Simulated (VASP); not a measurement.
Here is the system:

```
PbO
1.0
    3.99662     0.00000     0.00000
    0.00000     3.99662     0.00000
    0.00000     0.00000     5.26154
Pb O
2 2
Cartesian
  1.99831   0.00000   4.07103
  0.00000   1.99831   1.19050
  1.99831   1.99831   0.00000
  0.00000   0.00000   0.00000
```

Level of theory: r2SCAN meta-GGA, VASP's PBE PAW potentials (set 64) (plane waves; VASP). Settings: 600 eV cut-off, 6×6×4 Γ-centred mesh, Gaussian smearing of 0.050 eV, potentials Pb_d O.

Unless said otherwise, spin-orbit coupling is left out, though it shifts the bands of the heavy elements here.

Each row applies one change to this cell, which was relaxed at other settings and keeps the small stress of the first row; at a fixed cut-off the stress holds a Pulay part, so it need not integrate to ΔE exactly. Stress is in GPa, positive when the cell is compressed; gaps are those on the k-mesh, and 0.00 means metallic.

| change | ΔE (meV/atom) | σxx | σyy | σzz | largest shear component, with its sign (GPa) | largest force (eV/Å) | gap (eV) |
|---|---|---|---|---|---|---|---|
| none | 0.0 | -0.03 | -0.03 | -0.06 | 0.00 | 0.018 | 1.77 |
| biaxial strain of -2.0 % in the xz plane | 10.4 | 4.35 | 2.76 | 3.30 | 0.00 | 0.636 | 1.74 |
| shear strain γ_xy = -3.0 % | 3.5 | 0.00 | 0.00 | -0.05 | 1.79 | 0.016 | 1.74 |
| atom 2 (Pb) moved by -0.100 Å along x | 5.8 | 0.39 | 0.00 | 0.17 | 1.18 | 0.478 | 1.77 |
| isotropic strain of -3.0 % | 49.8 | 9.66 | 9.66 | 7.89 | 0.00 | 1.449 | 1.62 |
| uniaxial strain of +3.0 % along y | 6.5 | -1.91 | -3.47 | -1.67 | 0.00 | 0.337 | 1.84 |
| uniaxial strain of +3.0 % along z with the ions relaxed | 0.0 | -0.29 | -0.29 | -0.36 | 0.00 | 0.001 | 1.91 |
| atom 3 (O) moved by -0.025 Å along x | 0.5 | 0.00 | -0.02 | -0.05 | -0.16 | 0.168 | 1.77 |
| shear strain γ_xz = -1.5 % | 0.6 | 0.01 | -0.02 | -0.04 | 0.58 | 0.091 | 1.77 |

Failed runs are left out, and for metals the shear rows, which the mesh's noise covers.

The compound is PbO in the litharge structure.
